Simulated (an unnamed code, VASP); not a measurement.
# TePtSe in two plane-wave programs, part 2 of 2

One calculation is typed for both programs; each brings its own data sets. How far apart do they land? The cell is taken from a series of runs on this material, whose earlier steps may have relaxed, scaled, displaced or heated it; both programs get it as it stands.

VASP 6.6.1 and the unnamed code.

So far: Starting point; VASP: zone-centre phonons, PBEsol, pair 1.

### Step 3. The unnamed code: zone-centre phonons, PBEsol, pair 1

Level of this step: the unnamed code beside VASP: Kohn-Sham DFT, plane waves, PBEsol (unnamed code).

The unnamed code runs on its PAW soft_1 files.

The same cell, functional and mesh now go to the unnamed code, which takes its cutoff from its data sets.

File input.yaml:

```yaml
crystal:
  lattice:
    - [3.8405849639, 0.0, 0.0]
    - [-1.9202924819, 3.2595232613, 0.0]
    - [0.0, 0.0, 30.0]
  atoms:
    - { symbol: Pt, position: [0.000220197, 0.000440394, 0.3336757136] }
    - { symbol: Se, position: [0.3355598856, 0.6711197711, 0.3767539005] }
    - { symbol: Te, position: [0.6642199175, 0.3284398349, 0.2862370525] }
  periodic: [true, true, false]
kpoints:
  mp_grid: { grid: [9, 9, 1] }
hamiltonian:
  xc: pbesol
  pseudopotentials: { kind: paw, paw: { folder: soft_1 }, xc_functional: pbe }
scf:
  occupations: { method: fixed }
output:
  eigenvalues: true
phonons:
  method: dfpt
```

Launch:

```
$ dft run input.yaml --threads 4 --pin off --max-ram 16384MiB --backend cpu --events-out ev --progress --plain --runs-dir out
```

Numbers of over 12 decimals in the logs are rounded to 6 here.

Output:

```text
zone centre: on kpoints.mp_grid the ground state, and the responses unless they are solved on pairs of k-points, stand on 25 of the mesh's 81 k-points, reduced under 2 symmetry operations, with k and −k counted as one. Each operation leaves every solved displacement unchanged or reverses it
Engine: dft, aarch64-unknown-linux-gnu
Pseudopotentials: kind: paw
Pseudopotential: Pt, paw, valence charge 18, recommended cutoff 420 eV (normal), soft_1/Pt.paw
Pseudopotential: Se, paw, valence charge 16, recommended cutoff 420 eV (normal), soft_1/Se.paw
Pseudopotential: Te, paw, valence charge 16, recommended cutoff 420 eV (normal), soft_1/Te.paw
Functional definition: PBEsol
  exchange = pbesol_x
  correlation = pbesol_c
Crystal: 3 atoms, lattice volume = 375.554 Å³
Basis set: ecut = 420 eV, 7353 PW (Γ), exchange–correlation on 54×54×432 points (8 copies of the dense FFT grid, shifted against one another)
Bands: 30, of which v1, the nominal top of the filled ones, is band 25 counted from 1 (24 counted from 0)
Symmetry: 2 space group operations
k-points: 25 of 81 (time reversal used)
Non-local potential: Pt, projectors of the file, l = 0: 3, l = 1: 2, l = 2: 2, l = 3: 1
Non-local potential: Se, projectors of the file, l = 0: 2, l = 1: 2, l = 2: 3, l = 3: 1
Non-local potential: Te, projectors of the file, l = 0: 2, l = 1: 2, l = 2: 2, l = 3: 1
PAW form: soft (Blöchl's): semilocal exchange-correlation on the pseudo side does not see the compensation charge
PAW frozen core: Pt, regenerated for the run's functional, and the local potential with it (the file was generated under x = pbe(κ = 0.804, μ = 0.219515), c = pbe(β = 0.066725))
PAW frozen core: Se, regenerated for the run's functional, and the local potential with it (the file was generated under x = pbe(κ = 0.804, μ = 0.219515), c = pbe(β = 0.066725))
PAW frozen core: Te, regenerated for the run's functional, and the local potential with it (the file was generated under x = pbe(κ = 0.804, μ = 0.219515), c = pbe(β = 0.066725))
PAW one-centre angular grid: Pt, 590 points (default); XC on 64 Gauss nodes
PAW one-centre angular grid: Se, 590 points (default); XC on 64 Gauss nodes
PAW one-centre angular grid: Te, 590 points (default); XC on 64 Gauss nodes
Initial density: superposition of atomic densities (neutral atoms: chi_scale 0, normalization atom)
Initial wavefunctions: pseudopotential atomic-orbital guess
Functional: x = pbesol(κ = 0.804, μ = 0.123457), c = pbesol(β = 0.046)
SCF iter   1: F=—  HF=-24712.890790 eV  |F-HF|=—  |Δ(HF+E_count)|=         —  Δρ=2.96e-2  dr2=3.85e0  ethr=3.10e-3  ⟨swp⟩=7.0  Hψ=3382  notcnv=0  defer=73
preconditioner: auto → Resta (q_TF=auto, 1.950 Å⁻¹)  ε∞=2.0  [insulator: Δε(μ)=1.452 eV  Ē_g=9.027 eV  n_scr=44 (ndim 8)  ℏωp=9.0 eV  f_vac=0.777  ε∞_Penn≈2.0  vacuum switching on, ρ_ref=5.9e-3 e/Å³]
SCF iter   2: F=—  HF=-24712.806225 eV  |F-HF|=—  |Δ(HF+E_count)|=   8.46e-2  Δρ=1.92e-2  dr2=5.90e0  ethr=3.10e-3  ⟨swp⟩=4.6  Hψ=2056  notcnv=0  defer=75
SCF iter   3: F=—  HF=-24712.261048 eV  |F-HF|=—  |Δ(HF+E_count)|=   5.45e-1  Δρ=8.89e-3  dr2=1.34e0  ethr=3.10e-3  ⟨swp⟩=4.2  Hψ=1559  notcnv=0  defer=75
SCF iter   4: F=—  HF=-24712.149133 eV  |F-HF|=—  |Δ(HF+E_count)|=   1.12e-1  Δρ=6.56e-3  dr2=7.29e-2  ethr=2.67e-3  ⟨swp⟩=3.4  Hψ=1121  notcnv=0  defer=75
SCF iter   5: F=—  HF=-24712.133593 eV  |F-HF|=—  |Δ(HF+E_count)|=   1.55e-2  Δρ=1.60e-3  dr2=2.19e-2  ethr=1.46e-4  ⟨swp⟩=3.6  Hψ=1403  notcnv=0  defer=75
SCF iter   6: F=—  HF=-24712.132212 eV  |F-HF|=—  |Δ(HF+E_count)|=   1.38e-3  Δρ=3.24e-4  dr2=1.45e-3  ethr=4.37e-5  ⟨swp⟩=3.9  Hψ=1075  notcnv=0  defer=75
SCF iter   7: F=—  HF=-24712.132204 eV  |F-HF|=—  |Δ(HF+E_count)|=   7.65e-6  Δρ=1.02e-4  dr2=6.68e-5  ethr=2.89e-6  ⟨swp⟩=3.1  Hψ=1213  notcnv=0  defer=75
SCF iter   8: F=—  HF=-24712.132219 eV  |F-HF|=—  |Δ(HF+E_count)|=   1.46e-5  Δρ=3.38e-5  dr2=1.39e-5  ethr=1.34e-7  ⟨swp⟩=3.3  Hψ=1529  notcnv=0  defer=75
SCF iter   9: F=—  HF=-24712.132209 eV  |F-HF|=—  |Δ(HF+E_count)|=   9.38e-6  Δρ=9.78e-6  dr2=1.39e-6  ethr=2.79e-8  ⟨swp⟩=2.0  Hψ=1044  notcnv=0  defer=75
SCF iter  10: F=—  HF=-24712.132310 eV  |F-HF|=—  |Δ(HF+E_count)|=   1.01e-4  Δρ=2.98e-6  dr2=4.79e-8  ethr=2.77e-9  ⟨swp⟩=3.8  Hψ=1583  notcnv=0  defer=75
SCF iter  11: F=—  HF=-24712.132310 eV  |F-HF|=—  |Δ(HF+E_count)|=  9.13e-10  Δρ=9.09e-7  dr2=6.07e-9  ethr=9.59e-11  ⟨swp⟩=3.1  Hψ=1444  notcnv=0  defer=75
SCF iter  12: F=—  HF=-24712.132310 eV  |F-HF|=—  |Δ(HF+E_count)|=  8.80e-10  Δρ=5.89e-7  dr2=2.96e-9  ethr=1.21e-11  ⟨swp⟩=3.3  Hψ=1374  notcnv=0  defer=75
SCF iter  13: F=—  HF=-24712.132310 eV  |F-HF|=—  |Δ(HF+E_count)|=  2.18e-10  Δρ=2.52e-7  dr2=4.73e-10  ethr=5.91e-12  ⟨swp⟩=2.1  Hψ=863  notcnv=0  defer=75
SCF iter  14: F=-24712.132310 eV  HF=-24712.132310 eV  |F-HF|=1.24e-10  |Δ(HF+E_count)|=  2.47e-10  Δρ=4.51e-8  dr2=3.18e-11  ethr=1.00e-12  ⟨swp⟩=30.4  Hψ=7797  notcnv=0
SCF 1 converged in 14 iterations: F = -24712.132310 eV  dr2 = 3.18e-11
  greatest PAW one-centre occupation: 1.000 electrons in one spin orbital (limit 2), on the Pt atom at site 0 (counted from 0), in its partial waves of l = 0
DFPT response loops at Γ: preconditioner auto → none (the input reference at scf.mixing.eps_inf says where Resta's filter doesn't serve); β = 0.50; Broyden in place of MSR1
SCF converged after 14 iterations
Free energy (F): -24712.132310 eV
Harris-Foulkes:  -24712.132310 eV  (|F-HF|=1.24e-10)
Internal energy: -24712.132310 eV  (E = F + TS)
E sigma→0 (E₀):  -24712.132310 eV
Fermi energy:    -5.068500 eV
--- Per-component energies (eV) ---
  E_band       = -1725.005847
  E_kinetic    = 880.798228
  E_local      = -116876.854286  (includes V_loc(G=0)·N_el)
  E_nonlocal   = -77.073093
  E_hartree    = 57859.356378
  E_xc         = -437.215231
  E_vxc        = -463.253089  (∫ρ·V_xc dr)
  E_paw        = -16026.647690  (= ΣΔE_a)
  E_vpaw       = -907.336608  (= ΣTr[D̂ρ^β])
  E_aug_tail   = 0.000824  (compensation charges beyond the density's cutoff)
  E_ewald      = 49963.832265
  E_core_change = 1.670294  (= ΣΔE_core)
  E_smearing   = -0.000000  (= −TS)
  E_closure    = -0.000000  (closes the sum)
  Σ components = -24712.132310   (vs F -24712.132310, Δ=0.00e0)
--- Band table (eV; the first three rows and the last of 25) ---
  k-point 0: bands = [... 21 lower, -7.0213, -5.8842, -5.2245, -5.0685, -2.3605 (-2.3605°), -2.3451 (-2.3451°), -1.3151 (-1.3153°), -0.3491, ... 1 higher]
  k-point 1: bands = [... 21 lower, -7.2426, -5.7580, -5.3476, -5.2873, -3.2544, -2.5922, -0.9178 (-0.9186°), -0.0191, ... 1 higher]
  k-point 2: bands = [... 21 lower, -7.6958, -6.0156, -5.6401, -5.4588, -4.1675, -2.8541, -0.2989 (-0.2994°), -0.2436, ... 1 higher]
  k-point 24: bands = [... 21 lower, -7.9152, -7.0880, -6.8835, -5.7547, -4.1732, -3.3026, 0.0742 (0.0742°), 0.7849, ... 1 higher]
  ° read free of the cell's end (the report's vacuum.weakly_bound_levels)
--- Phonons (Γ-DFPT): 9 representative perturbations + reference, on 25 of 81 k-points (Σ response iterations 41) ---
  k mesh reduced under 2 symmetry operations, with k and −k counted as one. Each operation leaves every solved displacement unchanged or reverses it
  ASR residual: 9.094e-5 → 0.000e0 eV/Å²; symmetrization residual: 2.876e-5 eV/Å²
  ASR residual per site (eV/Å²): 8.96e-5 9.09e-5 3.99e-5
  Γ frequencies (cm⁻¹): 0.00 0.00 0.00 151.34 152.92 174.54 201.39 204.48 211.44
  non-analytic LO–TO correction: not included (Born effective charges unavailable; polar crystals: no LO–TO splitting at Γ)
```

It took 1.9 min on 4 threads of Arm Neoverse V1, shared host; peak memory 1.4 GiB.

In the SCF lines HF is the Harris–Foulkes energy and dr2 the Hartree energy of the density residual, in eV; the loop may stop once dr2 is under the threshold and the program's other checks hold. Hψ counts applications of the Hamiltonian.

### Step 4. Side by side

Known differences besides the potentials themselves: fixed occupations in the unnamed code, narrow Gaussian smearing in VASP; the unnamed code cuts the interaction across the vacuum, VASP repeats the sheet without a dipole correction; the data sets hold 50 valence electrons in the unnamed code (on its PAW soft_1 files) and 22 in VASP; the cutoff is 420 eV in the unnamed code and 500 eV in VASP; the unnamed code makes its cores anew for this functional, VASP keeps those of its PBE data sets. Total energies have different zeros and are not compared.

The two programs side by side:

| quantity | unnamed code | VASP | difference |
| --- | --- | --- | --- |
| optical mode 1 (cm⁻¹) | 151.3 | 151.4 | -0.04 % |
| optical mode 2 (cm⁻¹) | 152.9 | 153.0 | -0.05 % |
| optical mode 3 (cm⁻¹) | 174.5 | 175.1 | -0.30 % |
| optical mode 4 (cm⁻¹) | 201.4 | 201.9 | -0.25 % |
| optical mode 5 (cm⁻¹) | 204.5 | 204.9 | -0.20 % |
| optical mode 6 (cm⁻¹) | 211.4 | 211.9 | -0.22 % |

Modes are paired by rising frequency, not by their patterns, so a pair may set unlike modes beside each other; they are those without the splitting of longitudinal modes. Where the cell holds vacuum, a pressure given here is an average over it and none of the material.

### Step 5. VASP: zone-centre phonons, PBEsol, pair 2

Second derivatives magnify differences that forces hide, and they need a tight electronic threshold.

File INCAR:

```
SYSTEM = TePtSe
PREC = Accurate
ENCUT = 500
EDIFF = 1E-08
NELM = 120
ISMEAR = 0
SIGMA = 0.01
LREAL = .FALSE.
ALGO = Normal
GGA = PS
NBANDS = 17
LASPH = .TRUE.
LORBIT = 11
LWAVE = .FALSE.
LCHARG = .FALSE.
ISIF = 2
IBRION = 8
GGA_COMPAT = .FALSE.
EFERMI = MIDGAP
NELMDL = -8
KPAR = 2
```

File POSCAR:

```
TePtSe
1.0
    3.8021791142      0.0000000000      0.0000000000
   -1.9010895571      3.3260441441      0.0000000000
    0.0000000000      0.0000000000     30.0000000000
Pt Se Te
1 1 1
Direct
    0.9998807795      0.9997615590      0.3336413019
    0.3322800062      0.6645600125      0.3763973278
    0.6678392142      0.3356784285      0.2866280369
```

File KPOINTS:

```
Automatic mesh
0
Gamma
9 9 1
0 0 0
```

The projector-augmented-wave data sets are Pt, Se and Te (PBE family, release 64).

Launch:

```
$ mpirun -np 2 vasp_std
```

Output:

```text
[banner, memory and clock lines left out]
running    2 mpi-ranks, on    1 nodes
[...]
[... a notice as in an earlier step ...]

 LDA part: xc-table for (Slater+PW92), standard interpolation
 POSCAR, INCAR and KPOINTS ok, starting setup
[...]
entering main loop
       N       E                     dE             d eps       ncg     rms          rms(c)
DAV:   1     0.167983446996E+03    0.16798E+03   -0.64343E+03   850   0.862E+02
DAV:   2     0.312869756767E+01   -0.16485E+03   -0.15774E+03  1444   0.152E+02
DAV:   3    -0.157769431382E+02   -0.18906E+02   -0.18804E+02  1080   0.657E+01
DAV:   4    -0.160845307008E+02   -0.30759E+00   -0.30714E+00  1149   0.101E+01
[...]
DAV:  30    -0.152942393358E+02   -0.39342E-07    0.22162E-10   887   0.560E-05    0.161E-05
DAV:  31    -0.152942393505E+02   -0.14759E-07    0.43362E-10   887   0.228E-05    0.576E-06
DAV:  32    -0.152942393563E+02   -0.57260E-08    0.48046E-10   861   0.160E-05
   1 F= -.15294239E+02 E0= -.15294239E+02  d E =0.000000E+00
[...]
RMM:  11    -0.404445670343E-01   -0.10200E-07   -0.14945E-08  1516   0.500E-05    0.519E-06
RMM:  12    -0.404445816887E-01   -0.14654E-07   -0.16756E-08  1568   0.213E-05    0.424E-06
RMM:  13    -0.404445915499E-01   -0.98612E-08    0.17115E-09  1482   0.161E-05    0.104E-06
 first order change of Fermi-energy   0.42544E+00
 force on displaced ion       3 direction 2 :   0.000  -8.737   0.037
 Linear response progress:
  Degree of freedom:   9/  9
       N       E                     dE             d eps       ncg     rms          rms(c)
RMM:   1    -0.787968228500E-01   -0.78797E-01    0.28349E-02  2006   0.104E+00
RMM:   2    -0.777165519650E-01    0.10803E-02   -0.15014E-03  1401   0.214E-01    0.150E-01
RMM:   3    -0.775215558308E-01    0.19500E-03   -0.13797E-04  1464   0.607E-02    0.101E-01
RMM:   4    -0.774151296585E-01    0.10643E-03   -0.12800E-04  1544   0.521E-02    0.260E-02
[...]
RMM:  17    -0.774342710543E-01   -0.49469E-07    0.28318E-08  1681   0.603E-05    0.581E-06
RMM:  18    -0.774342913971E-01   -0.20343E-07   -0.24805E-08  1637   0.422E-05    0.569E-06
RMM:  19    -0.774342998063E-01   -0.84092E-08    0.79540E-09  1537   0.277E-05    0.407E-06
 first order change of Fermi-energy   0.23680E+00
 force on displaced ion       3 direction 3 :   0.000   0.038 -10.044
 Linear response finished
```

OUTCAR, selected parts (step 5):

```text
  Total        0.5267975      0.1437315     -0.0109045      0.0000000      0.0006022      0.0000000
  in kB        2.2247051      0.6069889     -0.0460505      0.0000000      0.0025432      0.0000000
  external PRESSURE =       0.9285478 kB  Pullay stress =       0.0000000 kB

 POSITION                                       TOTAL-FORCE (eV/Angst)
 -----------------------------------------------------------------------------------
      1.90109      3.32525     10.00924         0.000000      0.000693     -0.006605
     -0.00000      2.21036     11.29192         0.000000     -0.000132      0.004997
      1.90109      1.11648      8.59884         0.000000     -0.000561      0.001609
 -----------------------------------------------------------------------------------
    total drift:                                0.000000      0.000033     -0.000249

[... 1 part as in an earlier step ...]

[... 1 further part left out ...]
```

### Step 6. The unnamed code: zone-centre phonons, PBEsol, pair 2

The same cell, functional and mesh now go to the unnamed code, which takes its cutoff from its data sets.

The cell is taken from a series of runs on this material, whose earlier steps may have relaxed, scaled, displaced or heated it; both programs get it as it stands.

input.yaml, the sections that differ from step 3:

```yaml
crystal:
  lattice:
    - [3.8021791142, 0.0, 0.0]
    - [-1.9010895571, 3.3260441441, 0.0]
    - [0.0, 0.0, 30.0]
  atoms:
    - { symbol: Pt, position: [-0.0001192205, -0.000238441, 0.3336413019] }
    - { symbol: Se, position: [0.3322800063, 0.6645600125, 0.3763973278] }
    - { symbol: Te, position: [0.6678392143, 0.3356784285, 0.2866280369] }
  periodic: [true, true, false]
# kpoints, hamiltonian, scf, output, phonons: as in step 3
```

Launch:

```
$ dft run input.yaml --threads 4 --pin off --max-ram 16384MiB --backend cpu --events-out ev --progress --plain --runs-dir out
```

Output:

```text
[...]
Crystal: 3 atoms, lattice volume = 379.386 Å³
Basis set: ecut = 420 eV, 7421 PW (Γ), exchange–correlation on 54×54×432 points (8 copies of the dense FFT grid, shifted against one another)
Bands: 30, of which v1, the nominal top of the filled ones, is band 25 counted from 1 (24 counted from 0)
Symmetry: 2 space group operations
k-points: 25 of 81 (time reversal used)
[...]
k-point 24: bands = [... 21 lower, -7.8449, -7.1485, -6.8842, -5.7315, -4.1891, -3.2616, -0.0363 (-0.0363°), 0.7520, ... 1 higher]
  ° read free of the cell's end (the report's vacuum.weakly_bound_levels)
[...]
ASR residual: 1.520e-4 → 0.000e0 eV/Å²; symmetrization residual: 3.553e-5 eV/Å²
  ASR residual per site (eV/Å²): 1.52e-4 7.20e-5 1.08e-4
  Γ frequencies (cm⁻¹): 0.00 0.00 0.00 151.51 152.34 174.07 200.01 201.66 210.42
[...]
[key lines of the parts left out:]
SCF converged after 14 iterations
Free energy (F): -24712.140451 eV
Fermi energy:    -5.156140 eV
```

The job ended after 2 min (4 threads of Arm Neoverse V1, shared host; peak memory 1.4 GiB).

### Step 7. Differences

What differs besides the data sets and the points named for the pairs above, as far as they apply: the data sets hold 50 valence electrons in the unnamed code (on its PAW soft_1 files) and 22 in VASP. Total energies have different zeros and are not compared.

Both answers:

| quantity | unnamed code | VASP | difference |
| --- | --- | --- | --- |
| optical mode 1 (cm⁻¹) | 151.5 | 151.6 | -0.09 % |
| optical mode 2 (cm⁻¹) | 152.3 | 152.5 | -0.10 % |
| optical mode 3 (cm⁻¹) | 174.1 | 174.6 | -0.29 % |
| optical mode 4 (cm⁻¹) | 200.0 | 200.5 | -0.26 % |
| optical mode 5 (cm⁻¹) | 201.7 | 202.2 | -0.26 % |
| optical mode 6 (cm⁻¹) | 210.4 | 210.9 | -0.23 % |

Modes are paired by rising frequency, not by their patterns, so a pair may set unlike modes beside each other; they are those without the splitting of longitudinal modes. Where the cell holds vacuum, a pressure given here is an average over it and none of the material.

### Step 8. Summary of results

* r.m.s. difference of the optical zone-centre modes, each program's sorted by frequency (zone-centre phonons, PBEsol, pair 1): 0.40 cm⁻¹
* r.m.s. difference of the optical zone-centre modes, each program's sorted by frequency (zone-centre phonons, PBEsol, pair 2): 0.43 cm⁻¹

**Reading.** The r.m.s. difference of the optical zone-centre modes, each program's sorted by frequency is 0.40 cm⁻¹ (zone-centre phonons, PBEsol, pair 1). The data sets hold unlike numbers of valence electrons (50 in the unnamed code and 22 in VASP), so part of the differences may come from the potentials. How closely two codes agree says nothing of how well the functional describes the real material.

[Lines on the potential files, build, host, timing and source positions are cut from VASP's logs without a mark.]

[Logs are printed without paths, hosts, clocks, repeated set-up lines and the standing remarks that a program may print on its own settings, such as how far it seeks lower states.]

[Hosts, paths, dates, database ids (printed as entryN), source tags and the programs' standing remarks are cut or masked in the printed files.]

[VASP runs that did not converge can be left out without a line of their own.]
